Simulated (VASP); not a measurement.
# MnF2 with LDA + U: from relaxation to properties, part 2 of 14

Aim: relax MnF2 with LDA + U, compute its properties on that cell and hold them against experiment. The start is a cell from a database of measured crystal structures.

VASP 6.6.1, plane waves and PAW; the level of theory is named at each step.

So far, gap on the k-mesh (eV): step 2 (magnetic order: ferromagnetic) 2.42.

## Step 3: Magnetic order: antiferromagnetic within the cell

This step: LDA, DFT+U (Mn d 5 eV), spin-polarised from an antiferromagnetic start; plane waves and PAW (Mn_pv, F) (VASP 6.6.1).

Next, a pattern with opposite moments.

The input, INCAR:

```
SYSTEM = MnF2
PREC = Accurate
ENCUT = 520
EDIFF = 1E-06
NELM = 100
ISMEAR = 0
SIGMA = 0.05
LREAL = .FALSE.
ALGO = Normal
GGA = CA
NBANDS = 36
ISPIN = 2
MAGMOM = 4 -4 0 0 0 0
LDAU = .TRUE.
LDAUTYPE = 2
LDAUL = 2 -1
LDAUU = 5 0
LDAUJ = 0 0
LDAUPRINT = 1
LASPH = .TRUE.
LMAXMIX = 4
LORBIT = 11
LWAVE = .FALSE.
LCHARG = .FALSE.
KPAR = 8
ISIF = 2
```

The input, POSCAR:

```
MnF2
1.0
    4.8738000000      0.0000000000      0.0000000000
    0.0000000000      4.8738000000      0.0000000000
    0.0000000000      0.0000000000      3.3107000000
Mn F
2 4
Direct
    0.0000000000      0.0000000000      0.0000000000
    0.5000000000      0.5000000000      0.5000000000
    0.3053000000      0.3053000000      0.0000000000
    0.1947000000      0.8053000000      0.5000000000
    0.6947000000      0.6947000000      0.0000000000
    0.8053000000      0.1947000000      0.5000000000
```

The input, KPOINTS:

```
Automatic mesh
0
Gamma
5 5 7
0 0 0
```

The projector-augmented-wave data sets are Mn_pv and F (LDA family, release 64).

The run is started by

```sh
> mpirun -np 8 vasp_std
```

Output:

```text
[banner, memory and clock lines left out]
running    8 mpi-ranks, on    1 nodes
 distrk:  each k-point on    1 cores,    8 groups
 distr:  one band on    1 cores,    1 groups

 POSCAR found type information on POSCAR MnF
 POSCAR found :  2 types and       6 ions
 [... a notice as in an earlier step ...]

 LDA part: xc-table for (Slater(with rela. corr.)+CA(PZ))
 , standard interpolation
 POSCAR, INCAR and KPOINTS ok, starting setup
 FFT: planning ... GRIDC
 FFT: planning ... GRID_SOFT
 FFT: planning ... GRID
 WAVECAR not read
 entering main loop
       N       E                     dE             d eps       ncg     rms          rms(c)
DAV:   1     0.703747328945E+03    0.70375E+03   -0.30631E+04  3504   0.170E+03
DAV:   2     0.306027727398E+02   -0.67314E+03   -0.63798E+03  3688   0.498E+02
DAV:   3    -0.371725666572E+02   -0.67775E+02   -0.67022E+02  3764   0.171E+02
DAV:   4    -0.385785620517E+02   -0.14060E+01   -0.14026E+01  3800   0.265E+01
DAV:   5    -0.385956890827E+02   -0.17127E-01   -0.17125E-01  3716   0.315E+00    0.220E+01
DAV:   6    -0.384019596430E+02    0.19373E+00   -0.23002E+01  3932   0.366E+01    0.173E+01
DAV:   7    -0.395253127921E+02   -0.11234E+01   -0.21520E+00  3736   0.169E+01    0.104E+01
DAV:   8    -0.390551853730E+02    0.47013E+00   -0.54304E-01  4144   0.789E+00    0.747E+00
DAV:   9    -0.397603531233E+02   -0.70517E+00   -0.11950E-01  3836   0.462E+00    0.818E-01
DAV:  10    -0.397582193184E+02    0.21338E-02   -0.30582E-02  3856   0.123E+00    0.315E-01
DAV:  11    -0.397586423214E+02   -0.42300E-03   -0.34599E-03  3704   0.458E-01    0.133E-01
DAV:  12    -0.397586893693E+02   -0.47048E-04   -0.62026E-04  3736   0.234E-01    0.644E-02
DAV:  13    -0.397586859593E+02    0.34100E-05   -0.64837E-05  3812   0.727E-02    0.448E-02
DAV:  14    -0.397586792081E+02    0.67512E-05   -0.27482E-05  3736   0.399E-02    0.313E-02
DAV:  15    -0.397586801148E+02   -0.90674E-06   -0.27250E-06  3180   0.188E-02
   1 F= -.39758680E+02 E0= -.39758680E+02  d E =-.954998E-25  mag=     0.0000
```

It took 15 s on 8 MPI ranks of Intel Xeon 6975P-C (Granite Rapids), shared host; peak memory 2 GiB.

From OUTCAR (step 3):

```text
 Found     24 irreducible k-points:

   k-points           NKPTS =     24   k-points in BZ     NKDIM =     24   number of bands    NBANDS=     36

   NELECT =      54.0000    total number of electrons

atom =   1  type =  1  l = 2

 onsite density matrix

spin component  1

  0.9711  0.0000 -0.0197  0.0000 -0.0000
  0.0000  0.9655  0.0000 -0.0174  0.0000
 -0.0197  0.0000  0.9598  0.0000  0.0000
  0.0000 -0.0174  0.0000  0.9655  0.0000
 -0.0000  0.0000  0.0000  0.0000  0.9482

spin component  2

  0.0451  0.0000 -0.0250  0.0000 -0.0000
  0.0000  0.0374  0.0000 -0.0213  0.0000
 -0.0250  0.0000  0.0318  0.0000  0.0000
  0.0000 -0.0213  0.0000  0.0374  0.0000
 -0.0000  0.0000  0.0000  0.0000  0.0140

 occupancies and eigenvectors

  o =  0.0126  v =  0.0000  0.0000  0.0000  0.0000  0.0000 -0.6098  0.0000 -0.7925  0.0000  0.0000      0.0000  0.0000  0.0000  0.0000  0.0000  0.0000  0.0000  0.0000  0.0000  0.0000
  o =  0.0140  v =  0.0000  0.0000  0.0000  0.0000  0.0000 -0.0000  0.0000 -0.0000  0.0000 -1.0000      0.0000  0.0000  0.0000  0.0000  0.0000  0.0000  0.0000  0.0000  0.0000  0.0000
  o =  0.0161  v =  0.0000  0.0000  0.0000  0.0000  0.0000 -0.0000 -0.7071 -0.0000 -0.7071 -0.0000      0.0000  0.0000  0.0000  0.0000  0.0000  0.0000  0.0000  0.0000  0.0000  0.0000
  o =  0.0587  v =  0.0000  0.0000  0.0000  0.0000  0.0000 -0.0000 -0.7071  0.0000  0.7071 -0.0000      0.0000  0.0000  0.0000  0.0000  0.0000  0.0000  0.0000  0.0000  0.0000  0.0000
  o =  0.0644  v =  0.0000  0.0000  0.0000  0.0000  0.0000 -0.7925  0.0000  0.6098 -0.0000  0.0000      0.0000  0.0000  0.0000  0.0000  0.0000  0.0000  0.0000  0.0000  0.0000  0.0000
  o =  0.9450  v = -0.6012  0.0000 -0.7991  0.0000 -0.0000  0.0000  0.0000  0.0000  0.0000  0.0000      0.0000  0.0000  0.0000  0.0000  0.0000  0.0000  0.0000  0.0000  0.0000  0.0000
  o =  0.9481  v =  0.0000  0.7071  0.0000  0.7071 -0.0000  0.0000  0.0000  0.0000  0.0000  0.0000      0.0000  0.0000  0.0000  0.0000  0.0000  0.0000  0.0000  0.0000  0.0000  0.0000
  o =  0.9482  v =  0.0000 -0.0000  0.0000  0.0000 -1.0000  0.0000  0.0000  0.0000  0.0000  0.0000      0.0000  0.0000  0.0000  0.0000  0.0000  0.0000  0.0000  0.0000  0.0000  0.0000
  o =  0.9829  v =  0.0000  0.7071  0.0000 -0.7071 -0.0000  0.0000  0.0000  0.0000  0.0000  0.0000      0.0000  0.0000  0.0000  0.0000  0.0000  0.0000  0.0000  0.0000  0.0000  0.0000
  o =  0.9859  v = -0.7991  0.0000  0.6012  0.0000  0.0000  0.0000  0.0000  0.0000  0.0000  0.0000      0.0000  0.0000  0.0000  0.0000  0.0000  0.0000  0.0000  0.0000  0.0000  0.0000

atom =   2  type =  1  l = 2

 onsite density matrix

spin component  1

  0.0451  0.0000  0.0250  0.0000 -0.0000
  0.0000  0.0374  0.0000  0.0213  0.0000
  0.0250  0.0000  0.0318  0.0000 -0.0000
  0.0000  0.0213  0.0000  0.0374  0.0000
 -0.0000  0.0000 -0.0000  0.0000  0.0140

spin component  2

  0.9711  0.0000  0.0197  0.0000  0.0000
  0.0000  0.9655  0.0000  0.0174  0.0000
  0.0197  0.0000  0.9598  0.0000  0.0000
  0.0000  0.0174  0.0000  0.9655  0.0000
  0.0000  0.0000  0.0000  0.0000  0.9482

 occupancies and eigenvectors

  o =  0.0126  v = -0.6098  0.0000  0.7925 -0.0000  0.0000  0.0000  0.0000  0.0000  0.0000  0.0000      0.0000  0.0000  0.0000  0.0000  0.0000  0.0000  0.0000  0.0000  0.0000  0.0000
  o =  0.0140  v = -0.0000 -0.0000  0.0000  0.0000 -1.0000  0.0000  0.0000  0.0000  0.0000  0.0000      0.0000  0.0000  0.0000  0.0000  0.0000  0.0000  0.0000  0.0000  0.0000  0.0000
  o =  0.0161  v = -0.0000 -0.7071  0.0000  0.7071  0.0000  0.0000  0.0000  0.0000  0.0000  0.0000      0.0000  0.0000  0.0000  0.0000  0.0000  0.0000  0.0000  0.0000  0.0000  0.0000
  o =  0.0587  v = -0.0000 -0.7071 -0.0000 -0.7071 -0.0000  0.0000  0.0000  0.0000  0.0000  0.0000      0.0000  0.0000  0.0000  0.0000  0.0000  0.0000  0.0000  0.0000  0.0000  0.0000
  o =  0.0644  v = -0.7925  0.0000 -0.6098  0.0000  0.0000  0.0000  0.0000  0.0000  0.0000  0.0000      0.0000  0.0000  0.0000  0.0000  0.0000  0.0000  0.0000  0.0000  0.0000  0.0000
  o =  0.9450  v =  0.0000  0.0000  0.0000  0.0000  0.0000 -0.6012  0.0000  0.7991  0.0000 -0.0000      0.0000  0.0000  0.0000  0.0000  0.0000  0.0000  0.0000  0.0000  0.0000  0.0000
  o =  0.9481  v =  0.0000  0.0000  0.0000  0.0000  0.0000  0.0000  0.7071  0.0000 -0.7071  0.0000      0.0000  0.0000  0.0000  0.0000  0.0000  0.0000  0.0000  0.0000  0.0000  0.0000
  o =  0.9482  v =  0.0000  0.0000  0.0000  0.0000  0.0000 -0.0000 -0.0000  0.0000  0.0000  1.0000      0.0000  0.0000  0.0000  0.0000  0.0000  0.0000  0.0000  0.0000  0.0000  0.0000
  o =  0.9829  v =  0.0000  0.0000  0.0000  0.0000  0.0000  0.0000 -0.7071  0.0000 -0.7071 -0.0000      0.0000  0.0000  0.0000  0.0000  0.0000  0.0000  0.0000  0.0000  0.0000  0.0000
  o =  0.9859  v =  0.0000  0.0000  0.0000  0.0000  0.0000 -0.7991  0.0000 -0.6012  0.0000 -0.0000      0.0000  0.0000  0.0000  0.0000  0.0000  0.0000  0.0000  0.0000  0.0000  0.0000

 E-fermi :   1.2409

 spin component 1
 k-point     1 :       0.0000    0.0000    0.0000
  band No.  band energies     occupation
    ...
     23      -1.0987      1.00000
     24      -0.9169      1.00000
     25      -0.6096      1.00000
     26       0.3954      1.00000
     27       0.8484      1.00000
     28       4.3341      0.00000
     29       6.5766      0.00000
     30       7.2228      0.00000
     31       7.2865      0.00000
     32       8.0610      0.00000
    ...

 k-point     2 :       0.2000    0.0000    0.0000
  band No.  band energies     occupation
    ...
     23      -1.0603      1.00000
     24      -0.8920      1.00000
     25      -0.5698      1.00000
     26       0.5196      1.00000
     27       0.8618      1.00000
     28       4.7956      0.00000
     29       6.6009      0.00000
     30       7.2156      0.00000
     31       7.2728      0.00000
     32       7.9977      0.00000
    ...

 k-point     3 :       0.4000    0.0000    0.0000
  band No.  band energies     occupation
    ...
     23      -1.0183      1.00000
     24      -0.8591      1.00000
     25      -0.5278      1.00000
     26       0.6959      1.00000
     27       0.8838      1.00000
     28       5.8911      0.00000
     29       6.6196      0.00000
     30       7.2028      0.00000
     31       7.2506      0.00000
     32       7.4227      0.00000
    ...

 k-point     4 :       0.2000    0.2000    0.0000
  band No.  band energies     occupation
    ...
     23      -1.0555      1.00000
     24      -0.8537      1.00000
     25      -0.5176      1.00000
     26       0.6335      1.00000
     27       0.8455      1.00000
     28       5.2303      0.00000
     29       6.5957      0.00000
     30       7.2199      0.00000
     31       7.2830      0.00000
     32       7.7749      0.00000
    ...

  Total       -2.0520461     -2.0520461     -2.5652658      0.0000000      0.0000000      0.0000000
  in kB      -41.8063707    -41.8063707    -52.2622027      0.0000000      0.0000000      0.0000000
  external PRESSURE =     -45.2916481 kB  Pullay stress =       0.0000000 kB

 POSITION                                       TOTAL-FORCE (eV/Angst)
 -----------------------------------------------------------------------------------
      0.00000      0.00000      0.00000        -0.000000     -0.000000      0.000000
      2.43690      2.43690      1.65535        -0.000000     -0.000000      0.000000
      1.48797      1.48797      0.00000         0.007081      0.007081      0.000000
      0.94893      3.92487      1.65535        -0.007081      0.007081      0.000000
      3.38583      3.38583      0.00000        -0.007081     -0.007081      0.000000
      3.92487      0.94893      1.65535         0.007081     -0.007081      0.000000
 -----------------------------------------------------------------------------------
    total drift:                                0.000000      0.000000      0.000000

  FREE ENERGIE OF THE ION-ELECTRON SYSTEM (eV)
  ---------------------------------------------------
  free  energy   TOTEN  =       -39.7586801148 eV

  energy  without entropy=      -39.7586801148  energy(sigma->0) =      -39.75868011

 total charge
# of ion       s       p       d       tot
------------------------------------------
    1        0.171   6.152   4.957  11.280
    2        0.171   6.152   4.957  11.280
    3        1.724   4.350   0.000   6.074
    4        1.724   4.350   0.000   6.074
    5        1.724   4.350   0.000   6.074
    6        1.724   4.350   0.000   6.074
--------------------------------------------------
tot          7.239  29.705   9.914  46.858

 magnetization (x)
# of ion       s       p       d       tot
------------------------------------------
    1        0.015   0.014   4.634   4.663
    2       -0.015  -0.014  -4.634  -4.663
    3       -0.002  -0.016   0.000  -0.017
    4        0.002   0.016   0.000   0.017
    5       -0.002  -0.016   0.000  -0.017
    6        0.002   0.016   0.000   0.017
--------------------------------------------------
tot          0.000   0.000   0.000   0.000

[... 8 parts as in an earlier step ...]

[... 7 further parts left out ...]
```

At this level the cell is under a tension of 4.5 GPa, so at these settings it is away from equilibrium.

Numbers from this step:

```
SCF cycles                     : 15
bands                          : 36
free energy (TOTEN)            : -39.76 eV
Fermi energy                   : 1.241 eV
pressure                       : -4.529 GPa
valence top at k               : 0.2, 0.2, 0
gap on the k-mesh              : 3.450 eV
least direct gap on the k-mesh : 3.486 eV
```

Spin moment in the PAW sphere by atom:

| atom | spin moment in the PAW sphere (μB) |
| --- | --- |
| Mn1 | 4.66 |
| Mn2 | -4.66 |
| F3 | -0.02 |
| F4 | 0.02 |
| F5 | -0.02 |
| F6 | 0.02 |

The energy lies -5.9 meV an atom from the first pattern. The run ends antiferromagnetic with a largest moment of 4.66 μB, and the mesh shows a gap of 3.45 eV.

(Part 2 of 14 ends here.)

[Lines on the potential files, build, host, timing and source positions are cut from VASP's logs without a mark.]

[Logs are printed without paths, hosts, clocks, repeated set-up lines and the standing remarks that a program may print on its own settings, such as how far it seeks lower states.]

[Hosts, paths, dates, database ids (printed as entryN), source tags and the programs' standing remarks are cut or masked in the printed files.]

[A measured line is paired with the nearest computed mode of its activity, which favours agreement.]

[In band tables of VASP the shares of atoms and orbitals are scaled to a sum of 1 inside the atoms' spheres.]
